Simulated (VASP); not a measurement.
# Driving VASP from ASE on NiS, part 2 of 4

Do ASE scripts that read NiS from different structure formats give one answer, and do several routes find one equilibrium volume? All runs use r2SCAN. Left out of this account: 1 further run (fields: a reference on another mesh). The start is a cell from a database of measured crystal structures.

VASP 6.6.1; r2SCAN, spin-polarised from a ferromagnetic start; plane waves and PAW (Ni, S).

Still holding for the runs below: The magnetic state follows from one typed start and may not be the lowest.

So far. Step 2 (Total energy, forces and stress (r2SCAN, through ASE)): The pressure is -1.37 GPa and the largest force 0.000 eV/Å, so the cell is not at a minimum at these settings.

## Step 3: A single point (r2SCAN, through ASE)

The single point through ASE, with the structure read from a CIF with its space group. The mesh changes to 9×9×5, so this is no clean test of the format.

Input file run.py:

```python
import numpy as np
from ase.calculators.vasp import Vasp
from ase.io import read
from ase.dft.bandgap import bandgap

atoms = read('NiS.cif')

calc = Vasp(
    xc='r2scan',
    pp='PBE',
    prec='Accurate',
    encut=400,
    ediff=1e-06,
    nelm=100,
    ismear=-1,
    sigma=0.05,
    lreal=False,
    algo='Normal',
    lasph=True,
    nbands=26,
    ispin=2,
    lmaxmix=4,
    lorbit=11,
    lwave=False,
    lcharg=False,
    kpar=4,
    isif=2,
    pp_version='64',
    setups={'Ni': '', 'S': ''},
    kpts=(9, 9, 5),
    gamma=True,
    txt='vasp.out',
    magmom=[1.0, 1.0, 0.0, 0.0],
)
atoms.calc = calc

print("energy (eV):", round(atoms.get_potential_energy(), 6))
print("Fermi level (eV):", round(calc.get_fermi_level(), 4))
print("forces (eV/A):")
print(np.round(atoms.get_forces(), 4))
print("stress (GPa, Voigt, tension positive):", np.round(atoms.get_stress() * 160.21766, 3))
print("magnetic moment (muB):", round(atoms.get_magnetic_moment(), 3))
gap, p1, p2 = bandgap(calc, direct=False)
print("gap on the mesh (eV):", round(gap, 4))
```

Input file NiS.cif:

```cif
data_NiS
_cell_length_a 3.43000000
_cell_length_b 3.43000000
_cell_length_c 5.34000000
_cell_angle_alpha 90.00000000
_cell_angle_beta 90.00000000
_cell_angle_gamma 120.00000000
_space_group_name_H-M_alt 'P6_3/mmc'
_space_group_name_Hall '-P 6c 2c'
_space_group_IT_number 194
loop_
_space_group_symop_operation_xyz
'x,y,z'
'-x,-y,-z'
'x-y,x,z+1/2'
'-x+y,-x,-z+1/2'
'-y,x-y,z'
'y,-x+y,-z'
'-x,-y,z+1/2'
'x,y,-z+1/2'
'-x+y,-x,z'
'x-y,x,-z'
'y,-x+y,z+1/2'
'-y,x-y,-z+1/2'
'-y,-x,-z+1/2'
'y,x,z+1/2'
'-x,-x+y,-z'
'x,x-y,z'
'-x+y,y,-z+1/2'
'x-y,-y,z+1/2'
'y,x,-z'
'-y,-x,z'
'x,x-y,-z+1/2'
'-x,-x+y,z+1/2'
'x-y,-y,-z'
'-x+y,y,z'
loop_
_atom_site_label
_atom_site_type_symbol
_atom_site_symmetry_multiplicity
_atom_site_Wyckoff_symbol
_atom_site_fract_x
_atom_site_fract_y
_atom_site_fract_z
_atom_site_occupancy
Ni1 Ni 2 a 0.0000000000 0.0000000000 0.0000000000 1
S1 S 2 c 0.3333333333 0.6666666667 0.2500000000 1
```

The projector-augmented-wave data sets are Ni and S (PBE family, release 64).

Started as:

```console
> export ASE_VASP_COMMAND="mpirun -np 4 vasp_std"
> python run.py
```

The log of the run:

```text
energy (eV): -41.341057
Fermi level (eV): 8.4472
forces (eV/A):
[[ 0.  0.  0.]
 [ 0.  0.  0.]
 [-0. -0. -0.]
 [-0.  0.  0.]]
stress (GPa, Voigt, tension positive): [ 1.598  1.598  2.114 -0.    -0.     0.   ]
magnetic moment (muB): 1.841
gap on the mesh (eV): 0.0
```

Elapsed: 33 s, on 4 MPI ranks of Intel Xeon 6975P-C (Granite Rapids), shared host; peak memory 0.78 GiB; 2.1 min of CPU time.

ASE turned this into the INCAR:

```
ENCUT = 400.000000
SIGMA = 0.050000
EDIFF = 1.00e-06
ALGO = Normal
METAGGA = R2SCAN
PREC = Accurate
ISIF = 2
ISMEAR = -1
ISPIN = 2
KPAR = 4
LMAXMIX = 4
LORBIT = 11
NBANDS = 26
NELM = 100
MAGMOM = 2*1.0000 2*0.0000
LASPH = .TRUE.
LCHARG = .FALSE.
LWAVE = .FALSE.
LREAL = .FALSE.
```

ASE turned this into the KPOINTS:

```
KPOINTS created by Atomic Simulation Environment
0
Gamma
9 9 5
0 0 0
```

VASP's own log, vasp.out:

```text
[banner, memory and clock lines left out]
running    4 mpi-ranks, on    1 nodes
 distrk:  each k-point on    1 cores,    4 groups
 distr:  one band on    1 cores,    1 groups

 POSCAR found type information on POSCAR NiS
 POSCAR found :  2 types and       4 ions
 [... a notice as in an earlier step ...]

 LDA part: xc-table for (None), standard interpolation
 POSCAR, INCAR and KPOINTS ok, starting setup
 FFT: planning ... GRIDC
 FFT: planning ... GRID_SOFT
 FFT: planning ... GRID
 WAVECAR not read
 entering main loop
       N       E                     dE             d eps       ncg     rms          rms(c)
DAV:   1     0.172259077842E+03    0.17226E+03   -0.12230E+04  3768   0.120E+03
DAV:   2    -0.314132580020E+02   -0.20367E+03   -0.18851E+03  3888   0.278E+02
DAV:   3    -0.480819239251E+02   -0.16669E+02   -0.15990E+02  4536   0.900E+01
DAV:   4    -0.485566425089E+02   -0.47472E+00   -0.47242E+00  4464   0.151E+01
DAV:   5    -0.485722808385E+02   -0.15638E-01   -0.15632E-01  5072   0.282E+00    0.207E+01
DAV:   6    -0.459587768383E+02    0.26135E+01   -0.33563E+01  4142   0.104E+02    0.270E+01
DAV:   7    -0.411258746048E+02    0.48329E+01   -0.92590E+00  4458   0.711E+01    0.855E+00
DAV:   8    -0.413675624616E+02   -0.24169E+00   -0.13971E+00  5226   0.154E+01    0.372E+00
DAV:   9    -0.413367755735E+02    0.30787E-01   -0.12075E-01  5258   0.504E+00    0.160E+00
DAV:  10    -0.413306901655E+02    0.60854E-02   -0.25757E-02  5662   0.250E+00    0.769E-01
DAV:  11    -0.413398779278E+02   -0.91878E-02   -0.18928E-02  5688   0.213E+00    0.643E-01
DAV:  12    -0.413438502990E+02   -0.39724E-02   -0.45925E-03  5636   0.828E-01    0.588E-01
DAV:  13    -0.413467987390E+02   -0.29484E-02   -0.18876E-03  5094   0.836E-01    0.493E-01
DAV:  14    -0.413497439901E+02   -0.29453E-02   -0.42403E-03  5166   0.130E+00    0.283E-01
DAV:  15    -0.413505564344E+02   -0.81244E-03   -0.26261E-03  5670   0.718E-01    0.136E-01
DAV:  16    -0.413507588976E+02   -0.20246E-03   -0.42828E-04  4320   0.170E-01    0.840E-02
DAV:  17    -0.413507983450E+02   -0.39447E-04   -0.46553E-05  5256   0.113E-01    0.297E-02
DAV:  18    -0.413508002828E+02   -0.19378E-05   -0.12753E-05  4984   0.471E-02    0.141E-02
DAV:  19    -0.413508044519E+02   -0.41691E-05   -0.18675E-05  4762   0.857E-02    0.130E-02
DAV:  20    -0.413508076204E+02   -0.31685E-05   -0.19511E-06  2462   0.263E-02    0.554E-03
DAV:  21    -0.413508078263E+02   -0.20593E-06   -0.41068E-07  1986   0.624E-03
   1 F= -.41350808E+02 E0= -.41341057E+02  d E =-.195008E-01  mag=     1.8397
```

OUTCAR, selected parts (step 3):

```text
 Found     36 irreducible k-points:

   k-points           NKPTS =     36   k-points in BZ     NKDIM =     36   number of bands    NBANDS=     26

   NELECT =      32.0000    total number of electrons

 E-fermi :   8.4472

 spin component 1
 k-point     1 :       0.0000    0.0000    0.0000
  band No.  band energies     occupation
    ...
     12       6.1814      1.00000
     13       6.7084      1.00000
     14       6.7084      1.00000
     15       7.3185      1.00000
     16       7.3410      1.00000
     17       9.3841      0.00000
     18       9.3842      0.00000
     19      12.5457      0.00000
     20      13.3101      0.00000
     21      15.5966      0.00000
    ...

 k-point     2 :       0.1111   -0.0000    0.0000
  band No.  band energies     occupation
    ...
     12       6.1868      1.00000
     13       6.4169      1.00000
     14       6.7728      1.00000
     15       7.2909      1.00000
     16       7.7046      1.00000
     17       8.7939      0.00097
     18       9.2861      0.00000
     19      13.3364      0.00000
     20      14.0233      0.00000
     21      15.4140      0.00000
    ...

 k-point     3 :       0.2222   -0.0000    0.0000
  band No.  band energies     occupation
    ...
     13       6.2550      1.00000
     14       6.6754      1.00000
     15       7.1855      1.00000
     16       7.8087      1.00000
     17       8.2894      0.95912
     18       9.2314      0.00000
     19      13.7213      0.00000
     20      14.9119      0.00000
     21      15.1292      0.00000
     22      16.3610      0.00000
    ...

 k-point     4 :       0.3333    0.0000    0.0000
  band No.  band energies     occupation
    ...
     12       6.2283      1.00000
     13       6.2632      1.00000
     14       6.3473      1.00000
     15       6.9329      1.00000
     16       7.0553      1.00000
     17       8.5347      0.14792
     18       9.3419      0.00000
     19      13.3916      0.00000
     20      13.8329      0.00000
     21      14.3145      0.00000
    ...

  Total       -0.5426077     -0.5426077     -0.7177185     -0.0000000      0.0000000      0.0000000
  in kB      -15.9785147    -15.9785147    -21.1351138     -0.0000000      0.0000000      0.0000000
  external PRESSURE =     -17.6973810 kB  Pullay stress =       0.0000000 kB

 POSITION                                       TOTAL-FORCE (eV/Angst)
 -----------------------------------------------------------------------------------
      0.00000      0.00000      0.00000         0.000000      0.000000      0.000000
      0.00000      0.00000      2.67000         0.000000      0.000000      0.000000
     -0.00000      1.98031      1.33500        -0.000000     -0.000000     -0.000000
      1.71500      0.99016      4.00500        -0.000000      0.000000      0.000000
 -----------------------------------------------------------------------------------
    total drift:                               -0.000000      0.000000      0.000000

  FREE ENERGIE OF THE ION-ELECTRON SYSTEM (eV)
  ---------------------------------------------------
  free  energy   TOTEN  =       -41.3508078263 eV

  energy  without entropy=      -41.3313070545  energy(sigma->0) =      -41.34105744

 total charge
# of ion       s       p       d       tot
------------------------------------------
    1        0.380   0.460   8.372   9.213
    2        0.380   0.460   8.372   9.213
    3        1.330   2.364   0.000   3.694
    4        1.330   2.364   0.000   3.694
--------------------------------------------------
tot          3.420   5.648  16.745  25.813

 magnetization (x)
# of ion       s       p       d       tot
------------------------------------------
    1        0.008   0.013   0.731   0.752
    2        0.008   0.013   0.731   0.752
    3        0.031   0.094   0.000   0.126
    4        0.031   0.094   0.000   0.126
--------------------------------------------------
tot          0.080   0.215   1.462   1.756

[... 7 parts as in an earlier step ...]

[... 10 further parts left out ...]
```

Numbers from this step:

```
SCF cycles                                        : 21
irreducible k-points                              : 36
energy at zero smearing                           : -41.34 eV
Fermi energy                                      : 8.447 eV
pressure                                          : -1.770 GPa
moment of the cell, from the last line of the log : 1.840 μB
```

Spin moment in the PAW sphere by atom:

```csv
atom,spin moment in the PAW sphere (μB)
Ni1,0.752
Ni2,0.752
S3,0.126
S4,0.126
```

The energy lies -1.79 meV an atom from the first script, on another mesh.

(Continued in part 3 of 4.)

[Lines on the potential files, build, host, timing and source positions are cut from VASP's logs without a mark.]

[Logs are printed without paths, hosts, clocks, repeated set-up lines and the standing remarks that a program may print on its own settings, such as how far it seeks lower states.]

[Hosts, paths, dates, database ids (printed as entryN), source tags and the programs' standing remarks are cut or masked in the printed files.]

[A measured line is paired with the nearest computed mode of its activity, which favours agreement.]

[In band tables of VASP the shares of atoms and orbitals are scaled to a sum of 1 inside the atoms' spheres.]
